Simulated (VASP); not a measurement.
Calculation: PBE GGA with D3 dispersion (zero damping), VASP's PBE PAW potentials (set 64) (plane waves; VASP 6.6.1).

The input files of a VASP run:

**POSCAR**
```
SiC
1
    1.5709896007    -2.7210335578     0.0000000000
    1.5709896007     2.7210335578     0.0000000000
    0.0000000000     0.0000000000     5.1581829734
Si C
2 2
Direct
  0.6666670000   0.3333330000   0.4995660013
  0.3333330000   0.6666670000   0.9995660013
  0.6666670000   0.3333330000   0.8754339987
  0.3333330000   0.6666670000   0.3754339987
```

INCAR:
```
LCHARG  =  .FALSE.
LASPH  =  .TRUE.   ! aspherical one-centre terms
SYSTEM  =  SiC
SIGMA  =  0.05   ! width (eV)
NSW  =  30   ! most ionic steps
ENCUT  =  520
IBRION  =  2   ! conjugate gradients
LREAL  =  .FALSE.
GGA  =  PE   ! PBE
IVDW  =  11   ! D3, zero damping
PREC  =  Accurate
ISIF  =  4
NELM  =  100
ALGO  =  Normal   ! blocked Davidson
ISMEAR  =  0
LWAVE  =  .FALSE.
EDIFFG  =  -0.01   ! ionic stop
EDIFF  =  1E-7   ! SCF stop (eV)
```

### KPOINTS
```
kpoints
0
Gamma
8 8 5
```

POTCAR, in this order: Si C (PBE.64 set). Program: vasp_std.

Output

File OUTCAR:
```
 ion  position               nearest neighbor table
   1  0.667  0.333  0.500-   4 1.92   4 1.92   4 1.92   3 1.94
   2  0.333  0.667  1.000-   3 1.92   3 1.92   3 1.92   4 1.94
   3  0.667  0.333  0.875-   2 1.92   2 1.92   2 1.92   1 1.94
   4  0.333  0.667  0.375-   1 1.92   1 1.92   1 1.92   2 1.94
  LATTYP: Found a hexagonal cell.
 ALAT       =     3.1419789860
 C/A-ratio  =     1.6416987499
 Subroutine PRICEL returns:
 Original cell was already a primitive cell.
 Subroutine GETGRP returns: Found 12 space group operations
The static configuration has the point symmetry C_3v.
 The point group associated with its full space group is C_6v.
The dynamic configuration has the point symmetry C_3v.
 Subroutine INISYM returns: Found 12 space group operations
 Subroutine IBZKPT returns following result:
 Found     30 irreducible k-points:

 Following reciprocal coordinates:
            Coordinates               Weight
  0.000000  0.000000  0.000000      1.000000
  0.125000  0.000000  0.000000      6.000000
  0.250000  0.000000  0.000000      6.000000
  0.375000  0.000000  0.000000      6.000000
  0.500000  0.000000  0.000000      3.000000
  0.125000  0.125000  0.000000      6.000000
  0.250000  0.125000  0.000000     12.000000
  0.375000  0.125000  0.000000     12.000000
  0.250000  0.250000  0.000000      6.000000
  0.375000  0.250000  0.000000      6.000000
  0.000000  0.000000  0.200000      2.000000
  0.125000  0.000000  0.200000     12.000000
  0.250000  0.000000  0.200000     12.000000
  0.375000  0.000000  0.200000     12.000000
  0.500000  0.000000  0.200000      6.000000
  0.125000  0.125000  0.200000     12.000000
  0.250000  0.125000  0.200000     24.000000
  0.375000  0.125000  0.200000     24.000000
  0.250000  0.250000  0.200000     12.000000
  0.375000  0.250000  0.200000     12.000000
...
```

File OSZICAR:
```
       N       E                     dE             d eps       ncg     rms          rms(c)
DAV:   1     0.340851019686E+02    0.34085E+02   -0.72290E+03   720   0.118E+03
DAV:   2    -0.304310524910E+02   -0.64516E+02   -0.59618E+02  1100   0.184E+02
DAV:   3    -0.333910246887E+02   -0.29600E+01   -0.29447E+01   944   0.398E+01
DAV:   4    -0.334275845850E+02   -0.36560E-01   -0.36521E-01   912   0.513E+00
DAV:   5    -0.334282541760E+02   -0.66959E-03   -0.66951E-03   920   0.667E-01    0.116E+01
DAV:   6    -0.301159266712E+02    0.33123E+01   -0.10323E+01   892   0.201E+01    0.510E+00
DAV:   7    -0.300602202849E+02    0.55706E-01   -0.80769E-01   932   0.595E+00    0.232E+00
DAV:   8    -0.300457094411E+02    0.14511E-01   -0.43827E-02   852   0.158E+00    0.537E-01
DAV:   9    -0.300450094739E+02    0.69997E-03   -0.65340E-03   896   0.618E-01    0.133E-01
DAV:  10    -0.300452990285E+02   -0.28955E-03   -0.84556E-04   884   0.205E-01    0.569E-02
DAV:  11    -0.300453152198E+02   -0.16191E-04   -0.15377E-04   864   0.940E-02    0.128E-02
DAV:  12    -0.300453165425E+02   -0.13226E-05   -0.54681E-06   904   0.191E-02    0.346E-03
DAV:  13    -0.300453171057E+02   -0.56323E-06   -0.33602E-07   892   0.480E-03    0.172E-03
DAV:  14    -0.300453171909E+02   -0.85264E-07   -0.16276E-08   572   0.114E-03
   1 F= -.30591472E+02 E0= -.30591472E+02  d E =-.305915E+02
```

**OUTCAR**
```
------------------------ aborting loop because EDIFF is reached ----------------------------------------
 Edisp (eV)   -0.54615
  FORCE on cell =-STRESS in cart. coord.  units (eV):
  Direction    XX          YY          ZZ          XY          YZ          ZX
  --------------------------------------------------------------------------------------
  Total      -3.11095    -3.11095    -3.11049     0.00000     0.00000     0.00000
  in kB    -113.02377  -113.02375  -113.00718     0.00000     0.00000     0.00000
  external pressure =     -113.02 kB  Pullay stress =        0.00 kB
  volume of cell :       44.10
      direct lattice vectors                 reciprocal lattice vectors
     1.570989601 -2.721033558  0.000000000     0.318270726 -0.183753706  0.000000000
     1.570989601  2.721033558  0.000000000     0.318270726  0.183753706  0.000000000
     0.000000000  0.000000000  5.158182973     0.000000000  0.000000000  0.193866717
  FREE ENERGIE OF THE ION-ELECTRON SYSTEM (eV)
  ---------------------------------------------------
  free  energy   TOTEN  =       -30.5914721645 eV

  energy  without entropy=      -30.5914721645  energy(sigma->0) =      -30.59147216

 reached required accuracy - stopping structural energy minimisation
```
(Selected blocks of OUTCAR.)

**OUTCAR**
```
 val. band max:        7.5483743432   @ k =   0.0000   0.0000   0.0000

 cond. band min:      10.1679988681   @ k =   0.3750   0.2500   0.0000


 Fermi energy:         7.8232607013

 k-point     1 :       0.0000    0.0000    0.0000
  band No.  band energies     occupation
      1      -7.5177      2.00000
      2      -4.1864      2.00000
      3      -0.7900      2.00000
      4       6.2654      2.00000
      5       6.2655      2.00000
      6       7.4408      2.00000
      7       7.5483      2.00000
      8       7.5484      2.00000
      9      11.8291      0.00000
     10      13.0657      0.00000
     11      13.8474      0.00000
     12      13.8474      0.00000

 k-point     2 :       0.1250    0.0000    0.0000
  band No.  band energies     occupation
      1      -7.2607      2.00000
      2      -3.9678      2.00000
      3      -0.5611      2.00000
      4       4.9238      2.00000
      5       5.8582      2.00000
      6       6.5726      2.00000
      7       7.2514      2.00000
      8       7.3861      2.00000
      9      12.3612      0.00000
     10      13.4249      0.00000
     11      13.8722      0.00000
     12      14.3280      0.00000

 k-point     3 :       0.2500    0.0000    0.0000
  band No.  band energies     occupation
      1      -6.5080      2.00000
      2      -3.3669      2.00000
      3       0.0438      2.00000
      4       2.6358      2.00000
      5       4.6054      2.00000
      6       5.1234      2.00000
      7       6.5605      2.00000
      8       6.9466      2.00000
      9      11.3837      0.00000
     10      13.2453      0.00000
     11      14.1236      0.00000
     12      14.8329      0.00000

 k-point     4 :       0.3750    0.0000    0.0000
  band No.  band energies     occupation
      1      -5.3488      2.00000
      2      -2.7478      2.00000
      3       0.0916      2.00000
      4       1.6937      2.00000
      5       2.6156      2.00000
      6       4.5628      2.00000
...
```

The compound is SiC in the wurtzite structure, the rare 2H polytype. This cell is one point of a volume scan, at 1.06 of the reference volume. The band edges printed are those on the k-mesh, which misses K (1/3, 1/3, 0), where 2H-SiC has its conduction band minimum, so the gap read from them is too wide.
